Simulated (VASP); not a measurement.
# La4Mg8N in VASP: further runs, part 2 of 2

VASP 6.6.1. The steps go on from the part before.

## (3) Single point, PBEsol

File INCAR:

```
ALGO = Normal ; DIPOL = 0.5 0.5 0.467
EDIFF = 1E-6 ; ENCUT = 520
GGA = PS ; IDIPOL = 3
ISIF = 2 ; ISMEAR = 0
LASPH = True ; LCHARG = False
LDIPOL = True ; LREAL = False
LWAVE = False ; NBANDS = 44
NELM = 60 ; PREC = Accurate
SIGMA = 0.1
```

File KPOINTS:

```
k-points
0
Gamma
  6 6 1
```

File POSCAR:

```
La4Mg8N
1.0
    6.1390698644      0.0000000000      0.0000000000
   -3.0695349322      5.3165904582      0.0000000000
    0.0000000000      0.0000000000     27.1453605259
Mg La N
8 4 1
Direct
    0.8333333333      0.1666666667      0.3131290148
    0.8333333333      0.6666666667      0.3131290148
    0.3333333333      0.1666666666      0.3131290148
    0.6666666667      0.3333333334      0.4054565702
    0.4992379591      0.5007620409      0.4987278677
    0.4992379591     -0.0015240818      0.4987278677
    0.0015240818      0.5007620409      0.4987278677
    0.3333333333      0.6666666667      0.5945432824
    0.3333333333      0.6666666667      0.3823746814
    0.0000000000      0.0000000000      0.4285384591
    0.0000000000      0.0000000000      0.5675278382
    0.6666666667      0.3333333334      0.6051744959
    0.6666666667      0.8333333334      0.6581746559
```

Potentials or basis: VASP PAW PBE potentials, release 64 (Mg, La, N).

Started as:

```console
> cat potpaw_PBE.64/Mg/POTCAR potpaw_PBE.64/La/POTCAR potpaw_PBE.64/N/POTCAR > POTCAR
> mpirun -np 1 vasp_std > vasp.out
```

OUTCAR:

```text
EDIFF = 1E-6
   ENCUT = 520
   GGA = PS
   ISIF = 2
   ISMEAR = 0
   LASPH = True
   LREAL = False
   NELM = 60
   PREC = Accurate

 ion  position               nearest neighbor table
   1  0.833  0.167  0.313-   3 3.07   2 3.07   2 3.07   3 3.07   4 3.07   9 3.60   9 3.60  10 3.60

   2  0.833  0.667  0.313-   3 3.07   1 3.07   1 3.07   3 3.07   4 3.07   9 3.60   9 3.60  10 3.60

   3  0.333  0.167  0.313-   1 3.07   2 3.07   1 3.07   2 3.07   4 3.07   9 3.60   9 3.60  10 3.60

   4  0.667  0.333  0.405-   1 3.07   2 3.07   3 3.07   7 3.10   5 3.10   6 3.10   9 3.60  10 3.60
                             9 3.60   9 3.60  10 3.60  10 3.60
   5  0.499  0.501  0.499-   7 3.06   6 3.06   7 3.08   6 3.08   4 3.10   8 3.14  12 3.39  11 3.59
                            11 3.59  10 3.61  10 3.61   9 3.62
   6  0.499  0.998  0.499-   5 3.06   7 3.06   7 3.08   5 3.08   4 3.10   8 3.14  12 3.39  11 3.59
                            11 3.59  10 3.61  10 3.61   9 3.62
   7  0.002  0.501  0.499-   5 3.06   6 3.06   5 3.08   6 3.08   4 3.10   8 3.14  12 3.39  11 3.59
                            11 3.59  10 3.61  10 3.61   9 3.62
   8  0.333  0.667  0.595-  13 2.47   7 3.14   6 3.14   5 3.14  12 3.56  12 3.56  12 3.56  11 3.62
                            11 3.62  11 3.62
   9  0.333  0.667  0.382-   4 3.60   4 3.60   4 3.60   3 3.60   2 3.60   2 3.60   1 3.60   1 3.60
                             3 3.60   7 3.62   6 3.62   5 3.62
  10  0.000  0.000  0.429-   4 3.60   4 3.60   4 3.60   3 3.60   2 3.60   1 3.60   6 3.61   6 3.61
                             5 3.61   7 3.61   7 3.61   5 3.61
  11  0.000  0.000  0.568-   6 3.59   6 3.59   5 3.59   7 3.59   5 3.59   7 3.59   8 3.62   8 3.62
                             8 3.62
  12  0.667  0.333  0.605-   7 3.39   5 3.39   6 3.39   8 3.56   8 3.56   8 3.56
  13  0.667  0.833  0.658-   8 2.47

  LATTYP: Found a hexagonal cell.
 ALAT       =     6.1390698644
 C/A-ratio  =     4.4217383293

  Lattice vectors:

 A1 = (   6.1390698644,   0.0000000000,   0.0000000000)
 A2 = (  -3.0695349322,   5.3165904582,   0.0000000000)
 A3 = (   0.0000000000,   0.0000000000,  27.1453605259)

Analysis of symmetry for initial positions (statically):
=====================================================================
 Subroutine PRICEL returns:
 Original cell was already a primitive cell.

 Routine SETGRP: Setting up the symmetry group for a
 hexagonal supercell.

 Subroutine GETGRP returns: Found  2 space group operations
 (whereof  2 operations were pure point group operations)
 out of a pool of 24 trial point group operations.

The static configuration has the point symmetry C_1h.

Analysis of symmetry for dynamics (positions and initial velocities):
=====================================================================
 Subroutine PRICEL returns:
 Original cell was already a primitive cell.

 Routine SETGRP: Setting up the symmetry group for a
 hexagonal supercell.

 Subroutine GETGRP returns: Found  2 space group operations
 (whereof  2 operations were pure point group operations)
 out of a pool of 24 trial point group operations.

The dynamic configuration has the point symmetry C_1h.

 Subroutine INISYM returns: Found  2 space group operations
 (whereof  2 operations are pure point group operations),
 and found     1 'primitive' translations

[... 88 lines left out ...]
   total plane-waves  NPLWV = 483840
   dimension x,y,z NGX =    48 NGY =   48 NGZ =  210
   dimension x,y,z NGXF=    96 NGYF=   96 NGZF=  420
   ions per type =               8   4   1
   NGX,Y,Z   is equivalent  to a cutoff of  13.00, 13.00, 12.86 a.u.
   NGXF,Y,Z  is equivalent  to a cutoff of  26.00, 26.00, 25.72 a.u.
 SYSTEM =  unknown system
   PREC   = accura    normal or accurate (medium, high low for compatibility)
   ISTART =      0    job   : 0-new  1-cont  2-samecut
   ICHARG =      2    charge: 1-file 2-atom 10-const
   ISPIN  =      1    spin polarized calculation?
   LNONCOLLINEAR =      F non collinear calculations
   LSORBIT =      F    spin-orbit coupling
   LASPH  =      T    aspherical Exc in radial PAW
   ENCUT  =  520.0 eV  38.22 Ry    6.18 a.u.  11.41 11.41 50.47*2*pi/ulx,y,z
   NELM   =     60;   NELMIN=  2; NELMDL= -5     # of ELM steps
   EDIFF  = 0.1E-05   stopping-criterion for ELM
   LREAL  =      F    real-space projection
[... 7 lines left out ...]
   TEBEG  =    0.0;   TEEND  =   0.0 temperature during run
   PSTRESS=    0.0 pullay stress
   NELECT =      65.0000    total number of electrons
   NUPDOWN=      -1.0000    fix difference up-down
   EMIN   =  10.00;   EMAX   =-10.00  energy-range for DOS
   EFERMI =   0.00;   METHOD = LEGACY
   ISMEAR =     0;   SIGMA  =   0.10  broadening in eV -4-tet -1-fermi 0-gaus
   EFERMI_NEDOS =   21; number of points for ismear=-14 and -15
   IALGO  =     38    algorithm
   IMIX   =      4    mixing-type and parameters
     AMIX     =   0.40;   BMIX     =  1.00
     AMIX_MAG =   1.60;   BMIX_MAG =  1.00
  volume/ion in A,a.u.               =      68.15       459.92
  Fermi-wavevector in a.u.,A,eV,Ry     =   0.685334  1.295093  6.390417  0.469682
  Thomas-Fermi vector in A             =   1.765245
   LORBIT       =      0    0 simple, 1 ext, 2 COOP (PROOUT), +10 PAW based schemes
   GGA     = PS    functional components
   LHFCALC =     F    Hartree Fock is set to
   AEXX    =    0.0000 exact exchange contribution
   IVDW    =     0    specifies the selected vdW correction
   LEPSILON=     F    determine dielectric tensor
   LRPA    =     F    only Hartree local field effects (RPA)
 non-spin polarized calculation
 Gauss-broadening in eV      SIGMA  =   0.10
  energy-cutoff  :      520.00
  volume of cell :      886.00
 maximum number of plane-waves:     23933
 NGX is ok and might be reduce to    48
   NGX = 23   NGY = 23   NGZ =101

 number of electron      65.0000004 magnetization

 dipolmoment           0.000000      0.000000      0.264486 electrons x Angstroem

 Free energy of the ion-electron system (eV)
  ---------------------------------------------------
  ext. energy  EPLUGINS =         0.00000000
  ---------------------------------------------------
  free energy    TOTEN  =       -39.09429555 eV

  energy without entropy =      -39.02366554  energy(sigma->0) =      -39.05898054

 E-fermi :  -0.9154     XC(G=0):  -4.1364

 val. band max:       -0.9276402537   @ k =   0.0000   0.3333   0.0000
 cond. band min:      -0.8982785848   @ k =  -0.1667   0.3333   0.0000
 fundamental gap:      0.0293616688
 Fermi energy:        -0.9154167335

 k-point     1 :       0.0000    0.0000    0.0000
  band No.  band energies     occupation
      1     -34.1978      2.00000
      2     -33.8785      2.00000
      3     -33.7648      2.00000
      4     -33.7223      2.00000
      5     -18.0015      2.00000
      6     -17.9013      2.00000
[... 600 lines left out ...]
     43       0.3072      0.00000
     44       0.3417      0.00000

------------------------ aborting loop because EDIFF is reached ----------------------------------------

 vacuum level on the upper side and lower side of the slab       (xc-potential included)         0.530        -0.902

  FORCE on cell =-STRESS in cart. coord.  units (eV):
  Direction    XX          YY          ZZ          XY          YZ          ZX
  --------------------------------------------------------------------------------------
  -------------------------------------------------------------------------------------
  Total       -4.2431883     -5.5765256     -7.1166984      1.1547040      0.4688218      0.8120230
  in kB       -7.6731111    -10.0842334    -12.8693836      2.0880931      0.8477874      1.4684107
  external PRESSURE =     -10.2089094 kB  Pullay stress =       0.0000000 kB

 VOLUME and BASIS-vectors are now :
 -----------------------------------------------------------------------------
  energy-cutoff  :      520.00
  volume of cell :      886.00
      direct lattice vectors                 reciprocal lattice vectors
     6.139069864  0.000000000  0.000000000     0.162891126  0.094045235  0.000000000
    -3.069534932  5.316590458  0.000000000     0.000000000  0.188090470  0.000000000
     0.000000000  0.000000000 27.145360526     0.000000000  0.000000000  0.036838708

 POSITION                                       TOTAL-FORCE (eV/Angst)
 -----------------------------------------------------------------------------------
      4.60430      0.88610      8.50000        -0.063104      0.030623      0.058349
      3.06953      3.54439      8.50000        -0.005032     -0.069961      0.058349
      1.53477      0.88610      8.50000         0.061045      0.035244      0.066916
      3.06953      1.77220     11.00626        -0.022561     -0.013026      0.010665
      1.52775      2.66235     13.53815         0.011500      0.007379     -0.132840
      0.00000      5.30849     13.53815         0.012140      0.006270     -0.132840
     -1.52775      2.66235     13.53815         0.045531      0.026287     -0.049658
     -0.00000      3.54439     16.13909         0.909171      0.524910      1.051213
     -0.00000      3.54439     10.37970        -0.022622     -0.013061      0.064578
      0.00000      0.00000     11.63283         0.002609      0.001506     -0.170266
      0.00000      0.00000     15.40575        -0.999114     -0.576839      1.293103
      3.06953      1.77220     16.42768         0.104795      0.060504      1.565221
      1.53477      4.43049     17.86639        -0.034358     -0.019837     -3.682788
 -----------------------------------------------------------------------------------
    total drift:                                0.000131      0.000074     -0.000716

  FREE ENERGIE OF THE ION-ELECTRON SYSTEM (eV)
  ---------------------------------------------------
  free  energy   TOTEN  =       -39.0942955492 eV

  energy  without entropy=      -39.0236655388  energy(sigma->0) =      -39.05898054

 vacuum level on the upper side and lower side of the slab         4.202         2.740
```

Wall time 44 min (1 thread of Intel Xeon 8259CL, shared host); peak memory 1.2 GiB.

Results:

- Free energy: -39.0943 eV
- Largest force: 3.683 eV/Å
- Band gap on the k mesh: zero (an odd number of electrons rules out a gap without spin polarisation)

Forces on the atoms (eV/Å):
```
Mg  -0.063  0.031  0.058
Mg  -0.005 -0.070  0.058
Mg   0.061  0.035  0.067
Mg  -0.023 -0.013  0.011
Mg   0.011  0.007 -0.133
Mg   0.012  0.006 -0.133
Mg   0.046  0.026 -0.050
Mg   0.909  0.525  1.051
La  -0.023 -0.013  0.065
La   0.003  0.002 -0.170
La  -0.999 -0.577  1.293
La   0.105  0.061  1.565
N   -0.034 -0.020 -3.683
```

Caveat: the PAW data sets were made with another functional, which shifts forces and pressure a little; spin-orbit coupling is left out, which moves the levels of the heavy elements.

The gap in the log of VASP goes by the Fermi energy; the results here count the filled bands.